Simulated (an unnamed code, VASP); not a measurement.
**Cross-check of PtSe2 between VASP and the unnamed code**

One calculation is typed for both programs; each brings its own data sets. How far apart do they land? Of the first pair: The structure shown is the start of the unnamed-code relaxation below; VASP solves that cell, so the two are compared at the walk's first step.

Method: plane waves, with VASP 6.6.1 beside it; r2SCAN with D3(BJ), in the unnamed code.

### 1. The structure

The structure is trigonal, space group P-3m1 (No. 164). Conventional cell: a = 3.830 Å, b = 3.830 Å, c = 5.080 Å, α = 90.00°, β = 90.00°, γ = 120.00°. Se has 3 Pt at 2.57 Å nearest. Nearest to Pt lie 6 Se at 2.57 Å. Farther neighbours and most contacts between anions are not listed.

As a file:

```cif
data_structure
_symmetry_space_group_name_H-M 'P-3m1'
_symmetry_Int_Tables_number 164
_cell_length_a 3.8300
_cell_length_b 3.8300
_cell_length_c 5.0800
_cell_angle_alpha 90.000
_cell_angle_beta 90.000
_cell_angle_gamma 120.000
_cell_volume 64.53
loop_
_atom_site_label
_atom_site_type_symbol
_atom_site_symmetry_multiplicity
_atom_site_Wyckoff_symbol
_atom_site_fract_x
_atom_site_fract_y
_atom_site_fract_z
_atom_site_occupancy
Se1 Se 2 d 0.33333 0.66667 0.74409 1
Pt1 Pt 1 a 0.00000 0.00000 0.00000 1
```

### 2. The unnamed code: relaxation, r2SCAN with D3(BJ)

The unnamed code runs on its default PAW (the set named soft_2) files.

The two programs are compared at the cell with which this relaxation starts, whose forces are those of its first step.

File input.yaml:

```yaml
crystal:
  lattice:
    - [3.83, 0.0, 0.0]
    - [-1.915, 3.3168772965, 0.0]
    - [0.0, 0.0, 5.08]
  atoms:
    - { symbol: Se, position: [0.3333333333, 0.6666666667, 0.0] }
    - { symbol: Pt, position: [0.0, 0.0, 0.2559055118] }
    - { symbol: Se, position: [0.6666666667, 0.3333333333, 0.5118110236] }
kpoints:
  mp_grid: { grid: [8, 8, 6] }
scf:
  occupations: { method: fixed }
  max_iter: 120
hamiltonian:
  xc: r2scan
  dispersion: d3bj
output: {}
relax:
  f_tol: 0.01
  max_steps: 40
  cell: { fix: [a, b, angles] }
```

Started as:

```sh
$ dft run input.yaml --threads 4 --pin off --max-ram 10240MiB --backend cpu --events-out ev --progress --plain --runs-dir out
```

Numbers of over 12 decimals in the logs are rounded to 6 here.

Log:

```text
Warning: the engine holds no damping parameters fitted to this dispersion correction and functional, so the run takes those fitted to r2scan beside the three-body term, which d3bj leaves out (hamiltonian.dispersion, under Limitations)
Engine: dft, x86_64-unknown-linux-gnu
Pseudopotentials: kind: paw
Pseudopotential: Se, paw, valence charge 16, recommended cutoff 500 eV (meta_gga), Se.paw
Pseudopotential: Pt, paw, valence charge 18, recommended cutoff 500 eV (meta_gga), Pt.paw
Functional definition: r2SCAN
  parameter k0 = 0.174
  parameter k1 = 0.065
  parameter a1 = 4.9479
  exchange = r2scan_x(k0 = k0, k1 = k1, a1 = a1)
  correlation = r2scan_c
Crystal: 3 atoms, lattice volume = 64.534 Å³
Basis set: ecut = 500 eV, 1633 PW (Γ), exchange–correlation on 120×120×160 points (64 copies of the dense FFT grid, shifted against one another)
Bands: 30, of which v1, the nominal top of the filled ones, is band 25 counted from 1 (24 counted from 0)
Symmetry: 12 space group operations
Space group: P-3m1 (ITA 164), of the structure as read, at distance tolerance 4.0e-5 Å
k-points: 50 of 384
Non-local potential: Se, projectors of the file, l = 0: 2, l = 1: 2, l = 2: 3, l = 3: 1
Non-local potential: Pt, projectors of the file, l = 0: 3, l = 1: 2, l = 2: 2, l = 3: 1
PAW form: soft (Blöchl's): semilocal exchange-correlation on the pseudo side does not see the compensation charge
PAW frozen core: Se, regenerated for the run's functional (the file was generated under x = pbe(κ = 0.804, μ = 0.219515), c = pbe(β = 0.066725))
PAW frozen core: Pt, regenerated for the run's functional (the file was generated under x = pbe(κ = 0.804, μ = 0.219515), c = pbe(β = 0.066725))
PAW one-centre angular grid: Se, 590 points (default); XC on 160 Gauss nodes
PAW one-centre angular grid: Pt, 590 points (default); XC on 160 Gauss nodes
Initial density: superposition of atomic densities (neutral atoms: chi_scale 0, normalization atom), corrected by the library's trained network
Initial wavefunctions: pseudopotential atomic-orbital guess
Functional: x = r2scan, c = r2scan; τ floored in thin density (d = 2e-4 eV/Å³)
SCF iter   1: F=—  HF=-23494.916106 eV  |F-HF|=—  |Δ(HF+E_count)|=         —  Δρ=6.39e-3  dr2=1.06e-2  dr2_τ=5.14e-2  ethr=1.77e-3  ⟨swp⟩=4.0  Hψ=4939  notcnv=0  defer=143
preconditioner: auto → Resta (q_TF=auto, 2.615 Å⁻¹)  ε∞=5.4  [insulator: Δε(μ)=0.013 eV  Ē_g=10.334 eV  n_scr=22 (ndim 8)  ℏωp=21.7 eV  f_vac=0.041  ε∞_Penn≈5.4]
SCF iter   2: F=—  HF=-23494.945293 eV  |F-HF|=—  |Δ(HF+E_count)|=   2.92e-2  Δρ=3.98e-3  dr2=4.46e-3  dr2_τ=3.27e-4  ethr=2.13e-5  ⟨swp⟩=2.0  Hψ=3090  notcnv=0  defer=150
SCF iter   3: F=—  HF=-23494.946198 eV  |F-HF|=—  |Δ(HF+E_count)|=   9.06e-4  Δρ=9.88e-4  dr2=4.85e-4  dr2_τ=3.57e-5  ethr=8.91e-6  ⟨swp⟩=2.2  Hψ=1810  notcnv=0  defer=150
SCF iter   4: F=—  HF=-23494.946291 eV  |F-HF|=—  |Δ(HF+E_count)|=   9.30e-5  Δρ=2.51e-4  dr2=4.30e-5  dr2_τ=7.93e-6  ethr=9.70e-7  ⟨swp⟩=2.0  Hψ=2100  notcnv=0  defer=150
SCF iter   5: F=—  HF=-23494.946303 eV  |F-HF|=—  |Δ(HF+E_count)|=   1.12e-5  Δρ=1.50e-4  dr2=1.77e-5  dr2_τ=2.25e-6  ethr=8.60e-8  ⟨swp⟩=2.0  Hψ=1992  notcnv=0  defer=51
SCF iter   6: F=—  HF=-23494.946301 eV  |F-HF|=—  |Δ(HF+E_count)|=   1.28e-6  Δρ=3.19e-5  dr2=6.82e-7  dr2_τ=4.94e-8  ethr=3.55e-8  ⟨swp⟩=3.0  Hψ=2545  notcnv=0  defer=51
SCF iter   7: F=-23494.946302 eV  HF=-23494.946302 eV  |F-HF|=4.91e-9  |Δ(HF+E_count)|=   2.47e-7  Δρ=9.49e-6  dr2=5.21e-8  dr2_τ=5.44e-9  ethr=2.00e-10  ⟨swp⟩=4.3  Hψ=5465  notcnv=0
SCF 1 converged in 7 iterations: F = -23494.946302 eV  dr2 = 5.21e-8
  greatest PAW one-centre occupation: 1.000 electrons in one spin orbital (limit 2), on the Pt atom at site 1 (counted from 0), in its partial waves of l = 0
relax step   1: F+E_penalty+E_count = -23494.94630163 eV  Δ(F+E_penalty+E_count) = +0.000e0 eV  max|allowed force component| = 5.938e-1 eV/Å  Δτ_max = 0.0000 Å  P = -6.330 GPa  Ω = 64.534 Å³  fix = [a, b, alpha, beta, gamma]  reactions: a -7.497, b -7.497 GPa  (7 SCF iters, dr2 threshold 1.00e-7 eV, accepted)
[...]
relax step   4: F+E_penalty+E_count = -23494.98149938 eV  Δ(F+E_penalty+E_count) = -5.768e-4 eV  max|allowed force component| = 3.814e-3 eV/Å  Δτ_max = 0.0039 Å  P = -3.190 GPa  Ω = 63.176 Å³  energy of the carried Pulay correction = +1.851e-4 eV  fix = [a, b, alpha, beta, gamma]  reactions: a -4.764, b -4.764 GPa  (5 SCF iters, dr2 threshold 3.00e-7 eV, accepted)
[...]
relax step   5: F+E_penalty+E_count = -23494.98153860 eV  Δ(F+E_penalty+E_count) = -3.921e-5 eV  max|allowed force component| = 1.261e-3 eV/Å  Δτ_max = 0.0022 Å  P = -3.149 GPa  Ω = 63.061 Å³  energy of the carried Pulay correction = +2.010e-4 eV  fix = [a, b, alpha, beta, gamma]  reactions: a -4.727, b -4.727 GPa  (8 SCF iters, accepted)
[...]
relax step   6: F+E_penalty+E_count = -23494.98136465 eV  Δ(F+E_penalty+E_count) = +1.740e-4 eV  max|allowed force component| = 1.259e-3 eV/Å  Δτ_max = 0.0000 Å  P = -3.150 GPa  Ω = 63.061 Å³  fix = [a, b, alpha, beta, gamma]  reactions: a -4.726, b -4.726 GPa  stress off target by 2.38e-3 GPa on what of the cell is left free  SCF on the basis re-selected at this cell (its energy is not comparable with the rows above)  (5 SCF iters)
basis re-selected at this cell: Δ(F+E_penalty+E_count) = +1.740e-4 eV, ΔP = -0.001 GPa vs the last step (what re-selecting the basis moved, of the pressure what is left beyond the Pulay correction that the steps carried, after the strain that the cell walked since its last selection, with what the two solves' SCF thresholds leave and, on support functions, any second-order correction that the steps lacked; it is no m [...]
SCF converged after 5 iterations
Free energy (F): -23494.981365 eV
Harris-Foulkes:  -23494.981365 eV  (|F-HF|=3.64e-12)
Internal energy: -23494.981365 eV  (E = F + TS)
E sigma→0 (E₀):  -23494.981365 eV
Fermi energy:    12.849418 eV
--- Per-component energies (eV) ---
  E_band       = -1035.555116
  E_kinetic    = 872.658912
  E_local      = -6837.615893  (includes V_loc(G=0)·N_el)
  E_nonlocal   = -987.453840
  E_hartree    = 3160.094672
  E_xc         = -446.119933
  E_vxc        = -548.454795  (∫ρ·V_xc dr)
  E_paw        = -13331.271861  (= ΣΔE_a)
  E_vpaw       = 113.132270  (= ΣTr[D̂ρ^β])
  E_aug_tail   = -0.000262  (compensation charges beyond the density's cutoff)
  E_vtau       = 31.989235  (kinetic-family band-sum trace: ∫τ·v_τ [+ j·A + Jᵃ·Aᵃ] dr)
  E_ewald      = -5920.864393
  E_disp       = -0.647731  (pairwise vdW)
  E_core_change = -3.761035  (= ΣΔE_core)
  E_smearing   = -0.000000  (= −TS)
  E_closure    = 0.000000  (closes the sum)
  Σ components = -23494.981365   (vs F -23494.981365, Δ=0.00e0)
--- Forces (eV/Å), atoms counted from 1 ---
  atom   1  Se     0.00000000     0.00000000    -0.00125917
  atom   2  Pt     0.00000000    -0.00000000     0.00000000
  atom   3  Se     0.00000000    -0.00000000     0.00125917
  max |Σ_I F_I| component: 1.16e-18 eV/Å
--- Stress (GPa, compression-positive) ---
       -4.726266       0.000000      -0.000000
        0.000000      -4.726266      -0.000000
        0.000000      -0.000000       0.002376
  P = ⅓ Tr σ = -3.1501 GPa (-31.501 kbar)
--- Band table (eV; the first three rows and the last of 50) ---
  k-point 0: bands = [... 21 lower, 9.8407, 11.1421, 11.1421, 12.8494, 13.7068, 13.7068, 16.2902, 16.6984, ... 1 higher]
  k-point 1: bands = [... 21 lower, 9.8289, 11.0065, 11.0065, 12.2098, 13.9311, 13.9311, 16.5519, 17.2873, ... 1 higher]
  k-point 2: bands = [... 21 lower, 9.7454, 10.7685, 10.7685, 11.1096, 14.3763, 14.3763, 17.2113, 18.2702, ... 1 higher]
  k-point 49: bands = [... 21 lower, 8.5574, 8.6963, 9.7917, 9.8293, 14.2700, 14.4434, 18.5588, 19.5799, ... 1 higher]
--- Relaxed structure (5 steps of the walk, 4 accepted, 1 SCFs on fresh bases) ---
  F+E_penalty+E_count = -23494.98136465 eV   max|allowed force component| = 1.259e-3 eV/Å   (the final SCF, on the basis selected at the relaxed cell)
  cell:  # Å, volume = 63.0608 Å³
    - [3.830000, 0, 0]
    - [-1.915000, 3.316877, 0]
    - [0, 0, 4.963993]
  atoms:
    - { symbol: Se, position: [0.333333, 0.666667, 0.00548785] }
    - { symbol: Pt, position: [0, 0, 0.2559055118] }
    - { symbol: Se, position: [0.666667, 0.333333, 0.506323] }
```

Elapsed: 9.4 s, on 4 threads of Intel Xeon 6975P-C (Granite Rapids), shared host; peak memory 0.66 GiB.

In the SCF lines HF is the Harris–Foulkes energy and dr2 the Hartree energy of the density residual, in eV; the loop may stop once dr2 is under the threshold and the program's other checks hold. Hψ counts applications of the Hamiltonian.

### 3. VASP: single point, r2SCAN with D3(BJ), start cell, pair 1

The same cell, functional and mesh now go to VASP, with its own data sets.

Lines of VASP's logs that name or quote its potential files are left out.

File INCAR:

```
SYSTEM = PtSe2
PREC = Accurate
ENCUT = 440
EDIFF = 1E-06
NELM = 120
ISMEAR = 0
SIGMA = 0.01
LREAL = .FALSE.
ALGO = Normal
METAGGA = R2SCAN
IVDW = 12
VDW_S6 = 1
VDW_S8 = 0.78981345
VDW_A1 = 0.49484001
VDW_A2 = 5.73083694
LASPH = .TRUE.
NBANDS = 17
LORBIT = 11
LWAVE = .FALSE.
LCHARG = .FALSE.
ISIF = 2
GGA_COMPAT = .FALSE.
LMIXTAU = .TRUE.
KPAR = 2
```

File POSCAR:

```
PtSe2
1.0
    3.8300000000      0.0000000000      0.0000000000
   -1.9150000000      3.3168770000      0.0000000000
    0.0000000000      0.0000000000      5.0800000000
Se Pt
2 1
Direct
    0.3333334338      0.6666668677      0.0000000000
    0.6666667169      0.3333334338      0.5118110236
    0.0000000000      0.0000000000      0.2559055118
```

File KPOINTS:

```
Automatic mesh
0
Gamma
8 8 6
0 0 0
```

The projector-augmented-wave data sets are Se and Pt (PBE family, release 64).

Started as:

```sh
$ mpirun -np 2 vasp_std
```

Log:

```text
[banner, memory and clock lines left out]
running    2 mpi-ranks, on    1 nodes
 distrk:  each k-point on    1 cores,    2 groups
 distr:  one band on    1 cores,    1 groups

 POSCAR found type information on POSCAR SePt
 POSCAR found :  2 types and       3 ions
|                                                                             |
|               ----> ADVICE to this user running VASP <----                  |
|                                                                             |
|     You enforced a specific xc type in the INCAR file but a different       |
|     [... a line on the potential file left out ...]
|     I HOPE YOU KNOW WHAT YOU ARE DOING!                                     |
|                                                                             |

 LDA part: xc-table for (None), standard interpolation
 POSCAR, INCAR and KPOINTS ok, starting setup
 FFT: planning ... GRIDC
 FFT: planning ... GRID_SOFT
 FFT: planning ... GRID
 WAVECAR not read
 entering main loop
       N       E                     dE             d eps       ncg     rms          rms(c)
DAV:   1     0.260570740761E+02    0.26057E+02   -0.94512E+03  1700   0.103E+03
DAV:   2    -0.833774816455E+02   -0.10943E+03   -0.10683E+03  2105   0.202E+02
DAV:   3    -0.875970539203E+02   -0.42196E+01   -0.41940E+01  2107   0.415E+01
DAV:   4    -0.876248774351E+02   -0.27824E-01   -0.27814E-01  2118   0.364E+00
DAV:   5    -0.876252015448E+02   -0.32411E-03   -0.32410E-03  2194   0.375E-01    0.115E+01
DAV:   6    -0.824776413536E+02    0.51476E+01   -0.84016E+00  1767   0.270E+01    0.923E+00
DAV:   7    -0.811839381240E+02    0.12937E+01   -0.15303E+00  1712   0.123E+01    0.412E+00
DAV:   8    -0.813221968132E+02   -0.13826E+00   -0.39441E-01  1762   0.419E+00    0.116E+00
DAV:   9    -0.813957166768E+02   -0.73520E-01   -0.84551E-02  1742   0.264E+00    0.278E-01
DAV:  10    -0.813977370710E+02   -0.20204E-02   -0.13747E-02  1958   0.899E-01    0.145E-01
DAV:  11    -0.814001953353E+02   -0.24583E-02   -0.26005E-03  1950   0.384E-01    0.790E-02
DAV:  12    -0.814000751020E+02    0.12023E-03   -0.10275E-03  1771   0.292E-01    0.684E-02
DAV:  13    -0.814004951655E+02   -0.42006E-03   -0.29629E-04  1783   0.185E-01    0.126E-02
DAV:  14    -0.814005444512E+02   -0.49286E-04   -0.57130E-05  1945   0.542E-02    0.585E-03
DAV:  15    -0.814005539886E+02   -0.95374E-05   -0.61997E-06  1842   0.274E-02    0.174E-03
DAV:  16    -0.814005540501E+02   -0.61474E-07   -0.94495E-07  1424   0.859E-03
   1 F= -.82032751E+02 E0= -.82032666E+02  d E =-.169178E-03
```

(Continued in part 2 of 2.)

[Lines on the potential files, build, host, timing and source positions are cut from VASP's logs without a mark.]

[Logs are printed without paths, hosts, clocks, repeated set-up lines and the standing remarks that a program may print on its own settings, such as how far it seeks lower states.]

[Hosts, paths, dates, database ids (printed as entryN), source tags and the programs' standing remarks are cut or masked in the printed files.]

[VASP runs that did not converge can be left out without a line of their own.]
